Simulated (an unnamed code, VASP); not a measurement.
# Si (generalised stacking fault on (111) of Si (shuffle set)): VASP beside the unnamed code

Aim: how closely do two programs agree when they are given the same cell, functional and k mesh? The cell is taken from a series of runs on this material, whose earlier steps may have relaxed, scaled, displaced or heated it; both programs get it as it stands.

Calculated with the unnamed code; plane waves, with VASP 6.6.1 beside it; r2SCAN.

## (1) Set-up

The cell holds 16 atoms: 16 Si. Cell: a = 3.867 Å, b = 3.867 Å, c = 25.385 Å, α = 85.3°, β = 84.9°, γ = 60.0°. It derives from Si. 64 atoms of Si, stacked on (1 1 1); one fault a cell: the periodic image above is shifted rigidly by 0.322 A along the in-plane vector of length 3.867 A (<110> type); atoms relaxed along the normal alone with the MACE-MP-0b2 potential. Lattice constants are starting values near those of PBE. Folded to one surface cell (a quarter of the atoms). The structure's axis is c.

## (2) VASP: single point, r2SCAN, pair 1

A single point takes one fixed geometry, so differences don't come from the geometry; what else differs is listed under the comparison.

Lines of VASP's logs that name or quote its potential files are left out.

File INCAR:

```
SYSTEM = Si
PREC = Accurate
ENCUT = 440
EDIFF = 1E-06
NELM = 120
ISMEAR = -1
SIGMA = 0.025
LREAL = .FALSE.
ALGO = Normal
METAGGA = R2SCAN
LASPH = .TRUE.
NBANDS = 48
LORBIT = 11
LWAVE = .FALSE.
LCHARG = .FALSE.
ISIF = 2
GGA_COMPAT = .FALSE.
EFERMI = MIDGAP
LMIXTAU = .TRUE.
KPAR = 4
```

File POSCAR:

```
Si
1.0
    3.8671600000      0.0000000000      0.0000000000
    1.9335800000      3.3490600000      0.0000000000
    2.2558500000      1.1163500000     25.2602300000
Si
16
Direct
    0.8785600000      0.9028600000      0.2914600000
    0.5321100000      0.5590200000      0.3229300000
    0.4930500000      0.5277800000      0.4166900000
    0.1467000000      0.1840200000      0.4479400000
    0.1076300000      0.1527800000      0.5416900000
    0.7612800000      0.8090200000      0.5729400000
    0.7222200000      0.7777800000      0.6666900000
    0.3758600000      0.4340200000      0.6979400000
    0.3368000000      0.4027800000      0.7916900000
    0.9904400000      0.0590200000      0.8229400000
    0.9513800000      0.0277800000      0.9166900000
    0.6050300000      0.6840200000      0.9479400000
    0.5659600000      0.6527800000      0.0416900000
    0.2196100000      0.3090200000      0.0729400000
    0.1805500000      0.2777800000      0.1667000000
    0.8341000000      0.9339400000      0.1981700000
```

File KPOINTS:

```
Automatic mesh
0
Gamma
5 5 1
0 0 0
```

PAW data sets: Si (PBE family, release 64).

Command:

```console
mpirun -np 4 vasp_std
```

Numbers of over 12 decimals in the logs are rounded to 6 here.

Output:

```text
[banner, memory and clock lines left out]
running    4 mpi-ranks, on    1 nodes
 distrk:  each k-point on    1 cores,    4 groups
 distr:  one band on    1 cores,    1 groups

 POSCAR found type information on POSCAR Si
 POSCAR found :  1 types and      16 ions
|                                                                             |
|               ----> ADVICE to this user running VASP <----                  |
|                                                                             |
|     You enforced a specific xc type in the INCAR file but a different       |
|     [... a line on the potential file left out ...]
|     I HOPE YOU KNOW WHAT YOU ARE DOING!                                     |
|                                                                             |

 LDA part: xc-table for (None), standard interpolation
 POSCAR, INCAR and KPOINTS ok, starting setup
 FFT: planning ... GRIDC
 FFT: planning ... GRID_SOFT
 FFT: planning ... GRID
 WAVECAR not read
 entering main loop
       N       E                     dE             d eps       ncg     rms          rms(c)
DAV:   1     0.756600641370E+02    0.75660E+02   -0.22651E+04  1248   0.995E+02
DAV:   2    -0.137630070017E+03   -0.21329E+03   -0.20001E+03  1560   0.158E+02
DAV:   3    -0.149209655233E+03   -0.11580E+02   -0.11402E+02  1608   0.335E+01
DAV:   4    -0.149433218564E+03   -0.22356E+00   -0.22253E+00  1584   0.582E+00
DAV:   5    -0.149439459663E+03   -0.62411E-02   -0.62350E-02  1536   0.855E-01    0.167E+01
DAV:   6    -0.148123857789E+03    0.13156E+01   -0.67024E-01  1528   0.271E+00    0.113E+01
DAV:   7    -0.141024669924E+03    0.70992E+01   -0.57617E-01  1384   0.356E+00    0.958E-01
DAV:   8    -0.147513165741E+03   -0.64885E+01   -0.98213E-01  1288   0.426E+00    0.121E+00
DAV:   9    -0.147415272574E+03    0.97893E-01   -0.53144E-03  1664   0.269E-01    0.128E+00
DAV:  10    -0.147445717936E+03   -0.30445E-01   -0.13560E-04  1472   0.611E-02    0.139E+00
DAV:  11    -0.144541487240E+03    0.29042E+01   -0.13975E-01  1272   0.178E+00    0.261E-01
DAV:  12    -0.144084649758E+03    0.45684E+00   -0.11263E-02  1448   0.528E-01    0.400E-01
DAV:  13    -0.143154691207E+03    0.92996E+00   -0.24017E-02  1296   0.814E-01    0.416E-01
DAV:  14    -0.142127971265E+03    0.10267E+01   -0.24755E-02  1264   0.776E-01    0.422E-01
[...]
DAV:  59    -0.140086271623E+03   -0.70034E-03   -0.21873E-05  1440   0.234E-02    0.129E-02
DAV:  60    -0.140086928009E+03   -0.65639E-03   -0.16766E-05  1264   0.222E-02    0.117E-02
DAV:  61    -0.140087642678E+03   -0.71467E-03   -0.24120E-05  1264   0.272E-02    0.851E-03
DAV:  62    -0.140089418696E+03   -0.17760E-02   -0.58511E-04  1264   0.125E-01    0.117E-02
DAV:  63    -0.140089422343E+03   -0.36472E-05   -0.23812E-05  1568   0.180E-02    0.972E-03
DAV:  64    -0.140089433323E+03   -0.10979E-04   -0.11473E-06   896   0.614E-03    0.895E-03
DAV:  65    -0.140089404911E+03    0.28411E-04   -0.38343E-06  1264   0.911E-03    0.785E-03
DAV:  66    -0.140089405668E+03   -0.75652E-06   -0.63127E-07   688   0.583E-03
   1 F= -.14008941E+03 E0= -.14008941E+03  d E =-.152145E-06
```

From OUTCAR (step 2):

```text
ion  position               nearest neighbor table
   1  0.879  0.903  0.291-   2 2.37   2 2.37   2 2.37  16 2.38
   2  0.532  0.559  0.323-   3 2.37   1 2.37   1 2.37   1 2.37
   3  0.493  0.528  0.417-   4 2.37   4 2.37   4 2.37   2 2.37
   4  0.147  0.184  0.448-   3 2.37   5 2.37   3 2.37   3 2.37
   5  0.108  0.153  0.542-   6 2.37   4 2.37   6 2.37   6 2.37
   6  0.761  0.809  0.573-   5 2.37   7 2.37   5 2.37   5 2.37
   7  0.722  0.778  0.667-   8 2.37   8 2.37   6 2.37   8 2.37
   8  0.376  0.434  0.698-   7 2.37   7 2.37   9 2.37   7 2.37
   9  0.337  0.403  0.792-  10 2.37  10 2.37   8 2.37  10 2.37
  10  0.990  0.059  0.823-   9 2.37   9 2.37  11 2.37   9 2.37
  11  0.951  0.028  0.917-  12 2.37  10 2.37  12 2.37  12 2.37
  12  0.605  0.684  0.948-  11 2.37  13 2.37  11 2.37  11 2.37
  13  0.566  0.653  0.042-  14 2.37  12 2.37  14 2.37  14 2.37
  14  0.220  0.309  0.073-  13 2.37  13 2.37  13 2.37  15 2.37
  15  0.181  0.278  0.167-  14 2.37  16 2.37  16 2.37  16 2.37
  16  0.834  0.934  0.198-  15 2.37  15 2.37  15 2.37   1 2.38

  LATTYP: Found a triclinic cell.
 ALAT       =     3.8671600000
 B/A-ratio  =     1.0000002686
 C/A-ratio  =     6.5643306564
 COS(alpha) =     0.0063476517
 COS(beta)  =     0.0888643622
 COS(gamma) =     0.4999998657

 Subroutine GETGRP returns: Found  2 space group operations
 (whereof  1 operations were pure point group operations)

The static configuration has the point symmetry C_1 .
 The point group associated with its full space group is S_2 .

 Found     13 irreducible k-points:

   k-points           NKPTS =     13   k-points in BZ     NKDIM =     13   number of bands    NBANDS=     48

   dimension x,y,z NGX =    28 NGY =   28 NGZ =  180
   dimension x,y,z NGXF=    56 NGYF=   56 NGZF=  360

   ENCUT  =  440.0 eV  32.34 Ry    5.69 a.u.   6.61  6.61 43.42*2*pi/ulx,y,z

   NELECT =      64.0000    total number of electrons

 k-points in reciprocal lattice and weights: Automatic mesh
   0.00000000  0.00000000  0.00000000       0.040
   0.20000000  0.00000000 -0.00000000       0.080
   0.40000000  0.00000000 -0.00000000       0.080
   0.00000000  0.20000000  0.00000000       0.080
   0.20000000  0.20000000  0.00000000       0.080
   0.40000000  0.20000000  0.00000000       0.080
  -0.40000000  0.20000000  0.00000000       0.080
  -0.20000000  0.20000000  0.00000000       0.080
   0.00000000  0.40000000  0.00000000       0.080
   0.20000000  0.40000000  0.00000000       0.080
   0.40000000  0.40000000  0.00000000       0.080
  -0.40000000  0.40000000  0.00000000       0.080
  -0.20000000  0.40000000  0.00000000       0.080

 average (electrostatic) potential at core
       1 -86.4147       2 -86.4105       3 -86.4012       4 -86.4026       5 -86.4019
       6 -86.4019       7 -86.4017       8 -86.4019       9 -86.4018      10 -86.4018
      11 -86.4018      12 -86.4019      13 -86.4025      14 -86.4013      15 -86.4104
      16 -86.4147

 E-fermi :   5.9399

 k-point     1 :       0.0000    0.0000    0.0000
  band No.  band energies     occupation
    ...
     28       5.2407      2.00000
     29       5.2585      2.00000
     30       5.4783      2.00000
     31       5.5295      2.00000
     32       5.6180      1.99999
     33       7.3395      0.00000
     34       7.4649      0.00000
     35       7.4685      0.00000
     36       7.8224      0.00000
     37       7.8236      0.00000
    ...

 k-point     2 :       0.2000    0.0000   -0.0000
  band No.  band energies     occupation
    ...
     28       4.4801      2.00000
     29       4.6306      2.00000
     30       4.7525      2.00000
     31       4.9029      2.00000
     32       5.0547      2.00000
     33       7.1572      0.00000
     34       7.3685      0.00000
     35       7.5819      0.00000
     36       7.7709      0.00000
     37       8.1856      0.00000
    ...

 k-point     3 :       0.4000    0.0000   -0.0000
  band No.  band energies     occupation
    ...
     28       3.6190      2.00000
     29       3.7417      2.00000
     30       4.2264      2.00000
     31       4.2963      2.00000
     32       4.4503      2.00000
     33       6.2797      0.00000
     34       6.6436      0.00000
     35       6.9560      0.00000
     36       7.0097      0.00000
     37       7.0927      0.00000
    ...

  Total       -2.6671409     -2.4867630     -3.7256349      0.0315771     -0.0586840     -1.4065444
  in kB      -13.0618345    -12.1784668    -18.2456150      0.1546431     -0.2873941     -6.8882936
  external PRESSURE =     -14.4953054 kB  Pullay stress =       0.0000000 kB

  energy-cutoff  :      440.00
  volume of cell :      327.15
      direct lattice vectors                 reciprocal lattice vectors
     3.867160000  0.000000000  0.000000000     0.258587697 -0.149295623 -0.016495055
     1.933580000  3.349060000  0.000000000     0.000000000  0.298591246 -0.013195934
     2.255850000  1.116350000 25.260230000     0.000000000  0.000000000  0.039587921

 POSITION                                       TOTAL-FORCE (eV/Angst)
 -----------------------------------------------------------------------------------
      5.80077      3.34910      7.36235        -0.376647      0.007733      0.011340
      3.86715      2.23269      8.15729         0.081950     -0.011012     -0.030494
      3.86720      2.23274     10.52569        -0.084021     -0.003312      0.010830
      1.93362      1.11635     11.31507         0.013542      0.000384     -0.012587
      1.93361      1.11639     13.68321        -0.015197     -0.000902      0.011955
      5.80076      3.34906     14.47260         0.003285      0.000463     -0.011390
      5.80079      3.34909     16.84074        -0.003672     -0.000519      0.011462
      3.86717      2.23270     17.63012         0.001698      0.000471     -0.011433
      3.86720      2.23274     19.99827        -0.001698     -0.000471      0.011433
      5.80074      1.11635     20.78765         0.003672      0.000519     -0.011462
      5.80077      1.11638     23.15580        -0.003285     -0.000463      0.011390
      5.80077      3.34906     23.94518         0.015197      0.000902     -0.011955
      3.54491      2.23274      1.05310        -0.013542     -0.000384      0.012587
      1.61132      1.11635      1.84248         0.084021      0.003312     -0.010830
      1.61138      1.11640      4.21088        -0.081950      0.011012      0.030494
      5.47849      3.34905      5.00582         0.376647     -0.007733     -0.011340
 -----------------------------------------------------------------------------------
    total drift:                               -0.000095      0.000114      0.005803

  FREE ENERGIE OF THE ION-ELECTRON SYSTEM (eV)
  ---------------------------------------------------
  free  energy   TOTEN  =      -140.0894056677 eV

  energy  without entropy=     -140.0894055156  energy(sigma->0) =     -140.08940559

 total charge
# of ion       s       p       d       tot
------------------------------------------
    1        0.743   0.950   0.000   1.693
    2        0.743   0.951   0.000   1.694
    3        0.743   0.953   0.000   1.696
    4        0.743   0.953   0.000   1.696
    5        0.743   0.953   0.000   1.696
    6        0.742   0.953   0.000   1.696
    7        0.742   0.953   0.000   1.696
    8        0.742   0.953   0.000   1.696
    9        0.742   0.953   0.000   1.696
   10        0.742   0.953   0.000   1.696
   11        0.742   0.953   0.000   1.696
   12        0.743   0.953   0.000   1.696
   13        0.743   0.953   0.000   1.696
   14        0.743   0.953   0.000   1.696
   15        0.743   0.951   0.000   1.694
   16        0.743   0.950   0.000   1.693
--------------------------------------------------
tot         11.882  15.242   0.000  27.124

[... 3 further parts left out ...]
```

The run ends at a pressure of -1.45 GPa, with forces up to 0.38 eV/Å.

## (3) the unnamed code: single point, r2SCAN, pair 1

The unnamed code runs on its default PAW (the set named soft_2) files.

The same cell, functional, mesh and smearing now go to the unnamed code, which takes its cutoff from its data sets.

File input.yaml:

```yaml
crystal:
  lattice:
    - [3.86716, 0.0, 0.0]
    - [1.93358, 3.34906, 0.0]
    - [2.25585, 1.11635, 25.26023]
  atoms:
    - { symbol: Si, position: [0.87856, 0.90286, 0.29146] }
    - { symbol: Si, position: [0.53211, 0.55902, 0.32293] }
    - { symbol: Si, position: [0.49305, 0.52778, 0.41669] }
    - { symbol: Si, position: [0.1467, 0.18402, 0.44794] }
    - { symbol: Si, position: [0.10763, 0.15278, 0.54169] }
    - { symbol: Si, position: [0.76128, 0.80902, 0.57294] }
    - { symbol: Si, position: [0.72222, 0.77778, 0.66669] }
    - { symbol: Si, position: [0.37586, 0.43402, 0.69794] }
    - { symbol: Si, position: [0.3368, 0.40278, 0.79169] }
    - { symbol: Si, position: [0.99044, 0.05902, 0.82294] }
    - { symbol: Si, position: [0.95138, 0.02778, 0.91669] }
    - { symbol: Si, position: [0.60503, 0.68402, 0.94794] }
    - { symbol: Si, position: [0.56596, 0.65278, 0.04169] }
    - { symbol: Si, position: [0.21961, 0.30902, 0.07294] }
    - { symbol: Si, position: [0.18055, 0.27778, 0.1667] }
    - { symbol: Si, position: [0.8341, 0.93394, 0.19817] }
kpoints:
  mp_grid: { grid: [5, 5, 1] }
hamiltonian:
  xc: r2scan
scf:
  occupations: { method: fermi_dirac, width: 0.025 }
output:
  forces: true
```

Command:

```console
dft run input.yaml --threads 4 --pin off --max-ram 8192MiB --backend cpu --events-out ev --progress --plain --runs-dir out
```

Output:

```text
Engine: dft, x86_64-unknown-linux-gnu
Pseudopotentials: kind: paw
Pseudopotential: Si, paw, valence charge 4, recommended cutoff 500 eV (meta_gga), Si.paw
Functional definition: r2SCAN
  parameter k0 = 0.174
  parameter k1 = 0.065
  parameter a1 = 4.9479
  exchange = r2scan_x(k0 = k0, k1 = k1, a1 = a1)
  correlation = r2scan_c
Crystal: 16 atoms, lattice volume = 327.154 Å³
Basis set: ecut = 500 eV, 8263 PW (Γ), exchange–correlation on 120×120×768 points (64 copies of the dense FFT grid, shifted against one another)
Bands: 48, of which v1, the nominal top of the filled ones, is band 32 counted from 1 (31 counted from 0)
Symmetry: 2 space group operations
Space group: P-1 (ITA 2), of the structure as read, at distance tolerance 6.9e-5 Å
k-points: 13 of 25
Non-local potential: Si, projectors of the file, l = 0: 2, l = 1: 2, l = 2: 2
PAW form: soft (Blöchl's): semilocal exchange-correlation on the pseudo side does not see the compensation charge
PAW frozen core: Si, regenerated for the run's functional (the file was generated under x = pbe(κ = 0.804, μ = 0.219515), c = pbe(β = 0.066725))
PAW one-centre angular grid: Si, 302 points (default); XC on 160 Gauss nodes
Initial density: superposition of atomic densities (neutral atoms: chi_scale 0, normalization atom), corrected by the library's trained network
Initial wavefunctions: pseudopotential atomic-orbital guess
Functional: x = r2scan, c = r2scan; τ floored in thin density (d = 2e-4 eV/Å³)
SCF iter   1: F=—  HF=-10224.635066 eV  |F-HF|=—  |Δ(HF+E_count)|=         —  Δρ=3.28e-3  dr2=2.62e-2  dr2_τ=9.42e-2  ethr=1.77e-3  ⟨swp⟩=8.1  Hψ=3275  notcnv=0  defer=22
preconditioner: auto → Resta (q_TF=auto, 2.079 Å⁻¹)  ε∞=4.9  [insulator: Δε(μ)=0.620 eV  Ē_g=8.336 eV  σ=0.025 eV  W_gap=1.00  n_scr=60 (ndim 8)  ℏωp=16.4 eV  f_vac=0.000  D(μ)=0.00/eV (n_scr^D=0)  ε∞_Penn≈4.9]
SCF iter   2: F=—  HF=-10224.755066 eV  |F-HF|=—  |Δ(HF+E_count)|=   1.20e-1  Δρ=2.23e-3  dr2=1.18e-2  dr2_τ=4.56e-5  ethr=4.10e-5  ⟨swp⟩=2.8  Hψ=1258  notcnv=0  defer=115
SCF iter   3: F=—  HF=-10224.753255 eV  |F-HF|=—  |Δ(HF+E_count)|=   1.81e-3  Δρ=3.83e-4  dr2=3.28e-4  dr2_τ=1.38e-5  ethr=1.85e-5  ⟨swp⟩=3.0  Hψ=1018  notcnv=0  defer=50
automatic band count: iteration 3 solves 43 bands in place of 48: the levels show a gap, and the empty bands left out lie too high to hold charge; the band table lists the bands solved (type scf.n_extra_bands for more)
SCF iter   4: F=—  HF=-10224.753462 eV  |F-HF|=—  |Δ(HF+E_count)|=   2.07e-4  Δρ=5.66e-5  dr2=4.33e-6  dr2_τ=1.07e-7  ethr=5.12e-7  ⟨swp⟩=3.0  Hψ=1045  notcnv=0  defer=50
SCF iter   5: F=—  HF=-10224.753383 eV  |F-HF|=—  |Δ(HF+E_count)|=   7.92e-5  Δρ=1.31e-5  dr2=4.20e-7  dr2_τ=6.15e-9  ethr=6.77e-9  ⟨swp⟩=2.0  Hψ=923  notcnv=0  defer=50
SCF iter   6: F=—  HF=-10224.753383 eV  |F-HF|=—  |Δ(HF+E_count)|=   3.63e-7  Δρ=3.37e-6  dr2=1.21e-7  dr2_τ=5.13e-10  ethr=1.56e-10  ⟨swp⟩=4.7  Hψ=1905  notcnv=0
SCF iter   7: F=-10224.753383 eV  HF=-10224.753383 eV  |F-HF|=3.87e-10  |Δ(HF+E_count)|=   1.07e-8  Δρ=1.02e-6  dr2=5.56e-9  dr2_τ=7.09e-11  ethr=1.56e-10  ⟨swp⟩=4.0  Hψ=1624  notcnv=0
SCF 1 converged in 7 iterations: F = -10224.753383 eV  dr2 = 5.56e-9
  greatest PAW one-centre occupation: 0.641 electrons in one spin orbital (limit 2), on the Si atom at site 14 (counted from 0), in its partial waves of l = 0
SCF converged after 7 iterations
Free energy (F): -10224.753383 eV
Harris-Foulkes:  -10224.753383 eV  (|F-HF|=3.87e-10)
Internal energy: -10224.753383 eV  (E = F + TS)
E sigma→0 (E₀):  -10224.753383 eV
Entropy (-TS):   -0.000000 eV (-0.000 meV/atom)
Fermi energy:    6.341709 eV
--- Per-component energies (eV) ---
  E_band       = 45.652423
  E_kinetic    = 643.473322
  E_local      = -436.649011  (includes V_loc(G=0)·N_el)
  E_nonlocal   = 398.247740
  E_hartree    = 121.386957
  E_xc         = -822.391091
  E_vxc        = -793.578048  (∫ρ·V_xc dr)
  E_paw        = -8311.824452  (= ΣΔE_a)
  E_vpaw       = -39.663723  (= ΣTr[D̂ρ^β])
  E_aug_tail   = 0.000067  (compensation charges beyond the density's cutoff)
  E_vtau       = 31.047477  (kinetic-family band-sum trace: ∫τ·v_τ [+ j·A + Jᵃ·Aᵃ] dr)
  E_ewald      = -1815.773988
  E_core_change = -1.222928  (= ΣΔE_core)
  E_smearing   = -0.000000  (= −TS)
  E_closure    = -0.000000  (closes the sum)
  Σ components = -10224.753383   (vs F -10224.753383, Δ=0.00e0)
--- Forces (eV/Å), atoms counted from 1 ---
  atom   1  Si    -0.37338080     0.00763316     0.01018581
  atom   2  Si     0.08267394    -0.01092940    -0.03009809
  atom   3  Si    -0.08378055    -0.00331099     0.01068235
  atom   4  Si     0.01356683     0.00036423    -0.01244269
  atom   5  Si    -0.01521925    -0.00086158     0.01183164
  atom   6  Si     0.00337596     0.00044620    -0.01125238
  atom   7  Si    -0.00373273    -0.00050788     0.01134944
  atom   8  Si     0.00169147     0.00043072    -0.01131518
  atom   9  Si    -0.00169147    -0.00043072     0.01131518
  atom  10  Si     0.00373273     0.00050788    -0.01134944
  atom  11  Si    -0.00337596    -0.00044620     0.01125238
  atom  12  Si     0.01521925     0.00086158    -0.01183164
  atom  13  Si    -0.01356683    -0.00036423     0.01244269
  atom  14  Si     0.08378055     0.00331099    -0.01068235
  atom  15  Si    -0.08267394     0.01092940     0.03009809
  atom  16  Si     0.37338080    -0.00763316    -0.01018581
  max |Σ_I F_I| component: 0.00e0 eV/Å
```

It took 6.9 s on 4 threads of Intel Xeon Platinum 8488C (Sapphire Rapids), shared host; peak memory 1.6 GiB.

In the SCF lines HF is the Harris–Foulkes energy and dr2 the Hartree energy of the density residual, in eV; the loop may stop once dr2 is under the threshold and the program's other checks hold. Hψ counts applications of the Hamiltonian.

## (4) Differences

Known differences besides the potentials themselves: VASP keeps PBE cores, the unnamed code makes them for the functional; the cutoff is 500 eV in the unnamed code and 440 eV in VASP. Total energies have different zeros and are not compared.

The two programs side by side:

| quantity | unnamed code | VASP | difference |
| --- | --- | --- | --- |
| gap on the k mesh (eV) | 0.648 | 0.662 | -0.014 |

Forces on 7 of the 16 atoms, those with the largest forces and the largest differences (eV/Å; atoms numbered as in POSCAR):

| atom | unnamed code x, y, z | VASP x, y, z |
| --- | --- | --- |
| Si1 | -0.373, 0.008, 0.010 | -0.377, 0.008, 0.011 |
| Si2 | 0.083, -0.011, -0.030 | 0.082, -0.011, -0.030 |
| Si3 | -0.084, -0.003, 0.011 | -0.084, -0.003, 0.011 |
| Si12 | 0.015, 0.001, -0.012 | 0.015, 0.001, -0.012 |
| Si14 | 0.084, 0.003, -0.011 | 0.084, 0.003, -0.011 |
| Si15 | -0.083, 0.011, 0.030 | -0.082, 0.011, 0.030 |
| Si16 | 0.373, -0.008, -0.010 | 0.377, -0.008, -0.011 |

The forces differ by 0.7 meV/Å r.m.s., which is 0.9 % of the r.m.s. force of 0.081 eV/Å (both taken over all components). A gap on the mesh is an upper bound, since the band edges may lie between its points.

[end of part 1 of 2]

[Lines on the potential files, build, host, timing and source positions are cut from VASP's logs without a mark.]

[Logs are printed without paths, hosts, clocks, repeated set-up lines and the standing remarks that a program may print on its own settings, such as how far it seeks lower states.]

[Hosts, paths, dates, database ids (printed as entryN), source tags and the programs' standing remarks are cut or masked in the printed files.]

[VASP runs that did not converge can be left out without a line of their own.]
